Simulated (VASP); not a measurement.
Input:

```
TlBr
1.0
    3.91047     0.00000     0.00000
    0.00000     3.91047     0.00000
    0.00000     0.00000     3.91047
Tl Br
1 1
Direct
  0.00000   0.00000   0.00000
  0.50000   0.50000   0.50000
```

Calculation: PBEsol GGA, VASP's PBE PAW potentials (set 64) (plane waves; VASP). Numerical set-up: 480 eV cut-off, 6×6×6 Γ-centred mesh, Gaussian smearing of 0.050 eV, potentials Tl_d Br.

Unless said otherwise, spin-orbit coupling is left out, though it shifts the bands of the heavy elements here.

Each row applies one change to this cell, which was relaxed at other settings and keeps the small stress of the first row; at a fixed cut-off the stress holds a Pulay part, so it need not integrate to ΔE exactly. Stress is in GPa, positive when the cell is compressed; gaps are those on the k-mesh, and 0.00 means metallic.

```csv
change,ΔE (meV/atom),σxx,σyy,σzz,"largest shear component, with its sign (GPa)",gap (eV)
none,0.0,0.08,0.08,0.08,0.00,1.58
shear strain γ_xz = -1.5 %,0.2,0.09,0.09,0.09,0.16,1.58
biaxial strain of +1.0 % in the xy plane,0.7,-0.52,-0.52,-0.28,0.00,1.59
isotropic strain of -4.0 %,…,…,…,…,…,…
shear strain γ_xz = -0.5 %,0.0,0.08,0.08,0.08,0.05,1.58
```

Q: Some entries are withheld; supply them.

A: 
- isotropic strain of -4.0 %, ΔE (meV/atom): 46.5
- isotropic strain of -4.0 %, σxx: 4.71
- isotropic strain of -4.0 %, σyy: 4.71
- isotropic strain of -4.0 %, σzz: 4.71
- isotropic strain of -4.0 %, largest shear component, with its sign (GPa): 0.00
- isotropic strain of -4.0 %, gap (eV): 1.13

Failed runs are left out, and for metals the shear rows, which the mesh's noise covers.

The compound is TlBr in the CsCl type structure.
